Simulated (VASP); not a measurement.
Method: HSE06 screened hybrid, VASP's PBE PAW potentials (set 64) (plane waves; VASP).

The input files of a VASP run:

POSCAR:
```
Al35N35
9.3865350
  0.5000000167  -0.8660254309   0.0000000000
  0.5000000167   0.8660254309   0.0000000000
  0.0000000000   0.0000000000   1.0674016147
Al N
35 35
Cart
  0.1686017770  -0.0972034797   0.2654399020
  0.1571140629   0.0916259250   1.0653250964
  0.1681551834  -0.0999007303   0.8035456815
  0.1360331456   0.0779175415   0.5496565786
  0.3387296933   0.1894033570   0.1871395784
  0.3326281349   0.3956213967   1.0654130001
  0.3323700115   0.1931670908   0.8113258267
  0.3340419539   0.4208391893   0.5497842983
  0.5019264872   0.4801125436   0.2654529810
  0.4998012698   0.6738222343   0.0018673947
  0.5040799712   0.4819722321   0.8035641269
  0.4999401103   0.6737987695   0.5339641467
  0.3336137062  -0.3848834637   0.2678379061
  0.3343303057  -0.1947439143   0.0018656753
  0.3326958633  -0.3843290966   0.8016496847
  0.3350149463  -0.1908734837   0.5355932820
  0.5011645274  -0.0948934656   0.2625414948
  0.5078844622   0.0918034296   1.0357186480
  0.4995331035  -0.0972058654   0.8024417391
  0.6662252812   0.1910458626   0.2624275656
  0.6692396849   0.3854046917   0.0018342326
  0.6673367320   0.1935248743   0.8023908856
  0.6663408999   0.3830320360   0.5356295518
  0.5008416362  -0.6737083434   0.2667509680
  0.4991305222  -0.4805284694   0.0016276995
  0.4952942486  -0.6707571601   0.8032745515
  0.4986451936  -0.4801126399   0.5354653974
  0.6673322840  -0.3853718805   0.2668276281
  0.6673272150  -0.1927311288   0.0025925529
  0.6619987942  -0.3819579071   0.8033806783
  0.6641879604  -0.1862636957   0.5331908858
  0.8343391355  -0.0966348839   0.2668205460
  0.8340067868   0.0959529692   0.0024420904
  0.8325105760  -0.0955817027   0.8013656547
  0.8269763522   0.0955856389   0.5331772546
  0.1668910474  -0.0963234311   0.4712337745
  0.1661070258   0.0943916579   0.2033410569
  0.1666152875  -0.0978100308   1.0048158183
  0.1668800686   0.0975186315   0.7420774512
  0.3347372406   0.3864114477   0.2034644150
  0.3267150626   0.1963997473   1.0263937209
  0.3324724756   0.3843349404   0.7421618621
  0.5003144154   0.4812107517   0.4712603191
  0.5012881464   0.6729463522   0.2058860758
  0.5014320951   0.4821520393   1.0048346012
  0.5001470915   0.6736832820   0.7372682549
  0.3334923349  -0.3847140158   0.4719627293
  0.3325326893  -0.1932223479   0.2041017065
  0.3339070301  -0.3851187140   1.0048988280
  0.3327359186  -0.1924796524   0.7378776108
  0.4985233565  -0.1126891278   0.4612003425
  0.5065186485   0.0926275155   0.1890932455
  0.5007437221  -0.1068169651   1.0066067843
  0.4975033811   0.0977935383   0.7944962127
  0.6805741670   0.2023910016   0.4611359865
  0.6670879600   0.3862464633   0.2040859809
  0.6763359093   0.1973363731   1.0065366923
  0.6665370852   0.3857023406   0.7379102438
  0.5024356885  -0.6725991004   0.4718189177
  0.5012044957  -0.4816719622   0.2060707721
  0.4987759426  -0.6726889674   1.0046212955
  0.4994035886  -0.4805747951   0.7384517015
  0.6672699422  -0.3871823407   0.4718769208
  0.6699655330  -0.1943740596   0.2050687625
  0.6654001934  -0.3841348499   1.0047239597
  0.6671846045  -0.1923038220   0.7362615259
  0.8349245436  -0.0969377621   0.4718199829
  0.8367564671   0.0945670322   0.2049211575
  0.8339450835  -0.0964682726   1.0051021056
  0.8335904177   0.0959675025   0.7362677019
```

INCAR:
```
LWAVE = .FALSE.
LASPH = .TRUE.   # aspherical one-centre terms
PRECFOCK = Fast
NUPDOWN = 1
GGA = PE
LHFCALC = .TRUE.
LORBIT = 10
ISIF = 0
ISMEAR = 0   # Gaussian
HFSCREEN = 0.2
ALGO = Normal
LCHARG = .FALSE.
LREAL = Auto
NELM = 50   # most electronic steps
ISYM = 0
NELECT = 279.0
SYSTEM = Al35N35
ISPIN = 2   # spin-polarised
AEXX = 0.25
ENCUT = 400   # plane-wave cut-off (eV)
PREC = Normal
EDIFF = 1E-5   # SCF stop (eV)
NELMIN = 4
MAGMOM = 70*0.0143
SIGMA = 0.05   # width (eV)
```

**KPOINTS**
```
Automatic mesh
0
Gamma
1 1 1
0 0 0
```

POTCAR, in this order: Al N (PBE.64 set). Program: vasp_gam. Read from the step before: WAVECAR.

The cell is charged, with a uniform compensating background. The supercell is sampled at Γ alone, which is coarse: total energies, pressure and levels can be off, energies of defects by several tenths of an eV.

Q: Predict the energy per atom (σ→0).

A: 
| Property | Value |
|---|---|
| energy per atom (σ→0) | -8.696 eV/atom |

File OSZICAR:
```
...
DAV:   4    -0.608724353553E+03    0.77160E-02   -0.56086E-03   800   0.188E-01    0.125E+01
DAV:   5    -0.608721850050E+03    0.25035E-02   -0.15174E-03   800   0.103E-01    0.732E+00
DAV:   6    -0.608721002948E+03    0.84710E-03   -0.53272E-04   800   0.622E-02    0.425E+00
DAV:   7    -0.608720729403E+03    0.27355E-03   -0.13338E-04   784   0.328E-02    0.247E+00
DAV:   8    -0.608720641038E+03    0.88365E-04   -0.47826E-05   720   0.212E-02    0.142E+00
DAV:   9    -0.608720617885E+03    0.23152E-04   -0.24297E-05   520   0.155E-02    0.826E-01
DAV:  10    -0.608720613366E+03    0.45193E-05   -0.12632E-05   512   0.120E-02
   1 F= -.60872061E+03 E0= -.60872061E+03  d E =-.421681E-12  mag=     1.0000
```

The cell is a supercell with a defect, built from AlN (wurtzite): vac_Al-vac_N, charge +1. The cell's shape comes from a PBE relaxation.
